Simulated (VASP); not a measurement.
**Si48H16CF4: relaxation of the atoms with PBE+D3(BJ)**

Si48H16CF4, a slab with vacuum:

```
Si H C F
1.0
     7.68059    7.68059    0.00000
    -7.68059    7.68059    0.00000
     0.00000    0.00000   23.42765
Si H C F
48 16 1 4
Direct
  0.70051 0.29949 0.41693
  0.79949 0.70051 0.41693
  0.04949 0.95051 0.43101
  0.29949 0.20051 0.41693
  0.95051 0.54949 0.44510
  0.20051 0.79949 0.43101
  0.45051 0.04949 0.44510
  0.54949 0.45051 0.44510
  0.87500 0.37500 0.37733
  0.87500 0.87500 0.37733
  0.12500 0.12500 0.37733
  0.37500 0.37500 0.37733
  0.12500 0.62500 0.37733
  0.37500 0.87500 0.37733
  0.62500 0.12500 0.37733
  0.62500 0.62500 0.37733
  0.00000 0.25000 0.31937
  0.00000 0.75000 0.31937
  0.25000 0.00000 0.31937
  0.50000 0.25000 0.31937
  0.25000 0.50000 0.31937
  0.50000 0.75000 0.31937
  0.75000 0.00000 0.31937
  0.75000 0.50000 0.31937
  0.87500 0.12500 0.26142
  0.87500 0.62500 0.26142
  0.12500 0.87500 0.26142
  0.37500 0.12500 0.26142
  0.12500 0.37500 0.26142
  0.37500 0.62500 0.26142
  0.62500 0.87500 0.26142
  0.62500 0.37500 0.26142
  0.75000 0.25000 0.20346
  0.75000 0.75000 0.20346
  0.00000 0.00000 0.20346
  0.25000 0.25000 0.20346
  0.00000 0.50000 0.20346
  0.25000 0.75000 0.20346
  0.50000 0.00000 0.20346
  0.50000 0.50000 0.20346
  0.87500 0.37500 0.14551
  0.87500 0.87500 0.14551
  0.12500 0.12500 0.14551
  0.37500 0.37500 0.14551
  0.12500 0.62500 0.14551
  0.37500 0.87500 0.14551
  0.62500 0.12500 0.14551
  0.62500 0.62500 0.14551
  0.95163 0.29837 0.10671
  0.79837 0.45163 0.10671
  0.95163 0.79837 0.10671
  0.79837 0.95163 0.10671
  0.20163 0.04837 0.10671
  0.04837 0.20163 0.10671
  0.45163 0.29837 0.10671
  0.29837 0.45163 0.10671
  0.20163 0.54837 0.10671
  0.04837 0.70163 0.10671
  0.45163 0.79837 0.10671
  0.29837 0.95163 0.10671
  0.70163 0.04837 0.10671
  0.54837 0.20163 0.10671
  0.70163 0.54837 0.10671
  0.54837 0.70163 0.10671
  0.24299 0.75701 0.50582
  0.32282 0.66443 0.50597
  0.29400 0.85216 0.53240
  0.14387 0.72272 0.53492
  0.01323 0.98677 0.49486
```

The cell was built by a generator and needn't be a form met in nature.

```yaml
Program: VASP 6.6.1
Task: relaxation of the atoms
Functional: PBE
Dispersion: D3(BJ)
Potentials_or_basis: VASP PAW PBE potentials, release 64 (Si, H, C, F)
Cutoff: 400 eV
k_mesh: 1 × 1 × 1
Occupations: gaussian, width 0.05 eV
Spin: no spin polarisation
Atoms_held_fixed_from_0: "[40, 41, 42, 43, 44, 45, 46, 47, 48, 49, 50, 51, 52, 53, 54, 55, 56, 57, 58, 59, 60, 61, 62, 63]"
Further_INCAR_settings: LREAL = Auto; ALGO = Normal; EDIFF = 1e-06; ISYM = 0; IBRION = 2; EDIFFG = -0.03; NSW = 120
```

The energy gained by relaxing is 31.5 meV/atom. The ionic steps are 51, the band gap on the k mesh is 0.49 eV, direct and the dispersion energy per atom is -0.185 eV.

Step by step:
| step | energy change (eV) | largest force (eV/Å) | pressure (GPa) |
| --- | --- | --- | --- |
| 1 | 0.0000 | 2.7379 | 0.13 |
| 3 | -0.8484 | 2.6286 | -0.29 |
| 5 | -1.4804 | 1.7395 | -0.21 |
| 7 | -1.7951 | 1.1149 | -0.05 |
| 9 | -1.9096 | 1.0190 | -0.09 |
| 11 | -2.0282 | 0.9073 | -0.02 |
| 13 | -2.0833 | 0.7227 | 0.00 |
| 15 | -2.1219 | 0.2874 | 0.02 |
| 17 | -2.1388 | 0.5410 | 0.04 |
| 19 | -2.1510 | 0.3316 | 0.02 |
| 21 | -2.1566 | 0.3388 | 0.02 |
| 23 | -2.1607 | 0.3445 | 0.04 |
| 25 | -2.1624 | 0.3466 | 0.04 |
| 27 | -2.1637 | 0.3496 | 0.04 |
| 29 | -2.1658 | 0.3510 | 0.05 |
| 31 | -2.1667 | 0.3509 | 0.06 |
| 33 | -2.1677 | 0.3494 | 0.08 |
| 35 | -2.1686 | 0.3494 | 0.08 |
| 37 | -2.1687 | 0.3488 | 0.09 |
| 39 | -2.1698 | 0.3489 | 0.09 |
| 41 | -2.1699 | 0.3489 | 0.09 |
| 43 | -2.1704 | 0.3479 | 0.10 |
| 45 | -2.1705 | 0.3477 | 0.10 |
| 47 | -2.1708 | 0.3451 | 0.11 |
| 49 | -2.1710 | 0.3427 | 0.11 |
| 51 | -2.1713 | 0.3403 | 0.11 |

Final structure:
```cif
data_structure
_symmetry_space_group_name_H-M 'P 1'
_symmetry_Int_Tables_number 1
_cell_length_a 10.8620
_cell_length_b 10.8620
_cell_length_c 23.4276
_cell_angle_alpha 90.000
_cell_angle_beta 90.000
_cell_angle_gamma 90.000
_cell_volume 2764.07
loop_
_atom_site_label
_atom_site_type_symbol
_atom_site_fract_x
_atom_site_fract_y
_atom_site_fract_z
_atom_site_occupancy
Si1 Si 0.68644 0.31381 0.40937 1
Si2 Si 0.81460 0.68128 0.41008 1
Si3 Si 0.04865 0.95155 0.42764 1
Si4 Si 0.31879 0.18555 0.41001 1
Si5 Si 0.96296 0.53891 0.43961 1
Si6 Si 0.20541 0.79473 0.42576 1
Si7 Si 0.46125 0.03735 0.43938 1
Si8 Si 0.54049 0.45962 0.43926 1
Si9 Si 0.87526 0.39038 0.37728 1
Si10 Si 0.88186 0.87167 0.37559 1
Si11 Si 0.12843 0.11822 0.37554 1
Si12 Si 0.38804 0.37672 0.37808 1
Si13 Si 0.11312 0.62813 0.37789 1
Si14 Si 0.37209 0.88685 0.37788 1
Si15 Si 0.60982 0.12504 0.37714 1
Si16 Si 0.62346 0.61205 0.37809 1
Si17 Si 0.99859 0.25254 0.32367 1
Si18 Si 0.00354 0.74973 0.31270 1
Si19 Si 0.25032 0.99640 0.31271 1
Si20 Si 0.49841 0.25080 0.31253 1
Si21 Si 0.24903 0.50077 0.32514 1
Si22 Si 0.49937 0.75097 0.32510 1
Si23 Si 0.74759 0.00147 0.32365 1
Si24 Si 0.74934 0.50155 0.31257 1
Si25 Si 0.87297 0.12711 0.26448 1
Si26 Si 0.87665 0.62542 0.25711 1
Si27 Si 0.12391 0.87607 0.25581 1
Si28 Si 0.37458 0.12336 0.25712 1
Si29 Si 0.12639 0.37469 0.26440 1
Si30 Si 0.37313 0.62690 0.26516 1
Si31 Si 0.62540 0.87367 0.26439 1
Si32 Si 0.62242 0.37767 0.25668 1
Si33 Si 0.75027 0.24975 0.20268 1
Si34 Si 0.74867 0.75160 0.20263 1
Si35 Si 0.99596 0.00407 0.20263 1
Si36 Si 0.24839 0.25134 0.20263 1
Si37 Si 0.00299 0.49754 0.20276 1
Si38 Si 0.25153 0.74847 0.20231 1
Si39 Si 0.50247 0.99703 0.20277 1
Si40 Si 0.49543 0.50459 0.20268 1
Si41 Si 0.87500 0.37500 0.14551 1
Si42 Si 0.87500 0.87500 0.14551 1
Si43 Si 0.12500 0.12500 0.14551 1
Si44 Si 0.37500 0.37500 0.14551 1
Si45 Si 0.12500 0.62500 0.14551 1
Si46 Si 0.37500 0.87500 0.14551 1
Si47 Si 0.62500 0.12500 0.14551 1
Si48 Si 0.62500 0.62500 0.14551 1
H1 H 0.95163 0.29837 0.10671 1
H2 H 0.79837 0.45163 0.10671 1
H3 H 0.95163 0.79837 0.10671 1
H4 H 0.79837 0.95163 0.10671 1
H5 H 0.20163 0.04837 0.10671 1
H6 H 0.04837 0.20163 0.10671 1
H7 H 0.45163 0.29837 0.10671 1
H8 H 0.29837 0.45163 0.10671 1
H9 H 0.20163 0.54837 0.10671 1
H10 H 0.04837 0.70163 0.10671 1
H11 H 0.45163 0.79837 0.10671 1
H12 H 0.29837 0.95163 0.10671 1
H13 H 0.70163 0.04837 0.10671 1
H14 H 0.54837 0.20163 0.10671 1
H15 H 0.70163 0.54837 0.10671 1
H16 H 0.54837 0.70163 0.10671 1
C1 C 0.24421 0.75490 0.50533 1
F1 F 0.32774 0.65974 0.50908 1
F2 F 0.29490 0.85229 0.53432 1
F3 F 0.14253 0.71888 0.53580 1
F4 F 0.00956 0.99088 0.49249 1
```

Levels at points of the mesh, in eV from the valence-band top:
```tsv
k point	band 116	band 117	band 118	band 119	band 120	band 121	band 122	band 123	band 124	band 125
(0.00, 0.00, 0.00)	-0.50	-0.38	-0.28	-0.10	0.00	0.49	1.12	1.19	1.26	1.30
```

Run time: 21 min on 8 MPI ranks on AMD EPYC 9R45 (Zen 5) (shared host), peak memory 0.36 GiB a rank.

Caveat: the cutoff is under 1.25 times the usual one of these potentials, so pressure, stress and relaxed cells hold a basis-set (Pulay) error. As with any semilocal functional, this PBE gap is likely too small.
